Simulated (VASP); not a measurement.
```yaml
crystal:
  lattice:
    - [4.31588, 0.00000, 0.00000]
    - [-2.15794, 3.73767, 0.00000]
    - [0.00000, 0.00000, 7.06842]
  atoms:
    - { symbol: Ti, position: [0.66667, 0.33333, 0.00000] }
    - { symbol: Ti, position: [0.33333, 0.66667, 0.50000] }
    - { symbol: Se, position: [0.66667, 0.33333, 0.62520] }
    - { symbol: Se, position: [0.33333, 0.66667, 0.12520] }
```

The base run (VASP): PBE GGA, plane waves, VASP's PBE PAW potentials (set 64). Numerical set-up: 400 eV cut-off, 6×6×3 Γ-centred mesh, Gaussian smearing of 0.050 eV, LMAXMIX = 4, potentials Ti_sv Se. All runs are without spin polarisation, so magnetic states, which a U on Ti d may favour, were not tried.

The base run took about 30 core-seconds. The timings are rough (shared machines, no repeats); factors under 2 mean little.

Pressures at a finite cut-off, here 400 eV, hold a Pulay part, which wasn't tested here.

```json
[
 {"setting": "base run", "cost over the base run": "reference", "electronic steps": "15", "pressure (GPa)": "-8.51"},
 {"setting": "LDAU = .TRUE., LDAUJ = 0 0, LDAUL = 2 -1, LDAUTYPE = 2, LDAUU = 1.0 0", "cost over the base run": "within a factor of 2", "electronic steps": "15", "pressure (GPa)": "-8.28"},
 {"setting": "LDAU = .TRUE., LDAUJ = 0 0, LDAUL = 2 -1, LDAUTYPE = 2, LDAUU = 2.0 0", "cost over the base run": "within a factor of 2", "electronic steps": "16", "pressure (GPa)": "-8.00"},
 {"setting": "LDAU = .TRUE., LDAUJ = 0 0, LDAUL = 2 -1, LDAUTYPE = 2, LDAUU = 3.0 0", "cost over the base run": "within a factor of 2", "electronic steps": "20", "pressure (GPa)": "-7.58"},
 {"setting": "LDAU = .TRUE., LDAUJ = 0 0, LDAUL = 2 -1, LDAUTYPE = 2, LDAUU = 4.0 0", "cost over the base run": "within a factor of 2", "electronic steps": "23", "pressure (GPa)": "-6.84"},
 {"setting": "LDAU = .TRUE., LDAUJ = 0 0, LDAUL = 2 -1, LDAUTYPE = 2, LDAUU = 6.0 0", "cost over the base run": "within a factor of 2", "electronic steps": "22", "pressure (GPa)": "-6.16"},
 {"setting": "LDAU = .TRUE., LDAUJ = 0 0, LDAUL = 2 -1, LDAUTYPE = 2, LDAUU = 8.0 0", "cost over the base run": "about 2 times", "electronic steps": "20", "pressure (GPa)": "-5.48"},
 {"setting": "LDAU = .TRUE., LDAUJ = 0 0, LDAUL = 2 -1, LDAUTYPE = 2, LDAUU = 5.0 0, LMAXMIX = 2", "cost over the base run": "about 6 times", "electronic steps": "68", "pressure (GPa)": "-4.92"},
 {"setting": "LDAU = .TRUE., LDAUJ = 0 0, LDAUL = 2 -1, LDAUTYPE = 2, LDAUU = 5.0 0", "cost over the base run": "about 7 times", "electronic steps": "79", "pressure (GPa)": "-5.21"}
]
```

The two runs at U = 5 eV break the trend: their pressures (-5.21 and -4.92 GPa) don't lie between those at 4 eV (-6.84 GPa) and 6 eV (-6.16 GPa), and they took far more electronic steps. They probably ended in other electronic states, so their pressures and costs don't show the effect of U or LMAXMIX alone.

Left out are runs that failed, have no time on record or changed the cell.

The structure was generated: TiSe was put into the wurtzite type (P6_3mc), which need not be its known phase. The cell was not relaxed at this level.
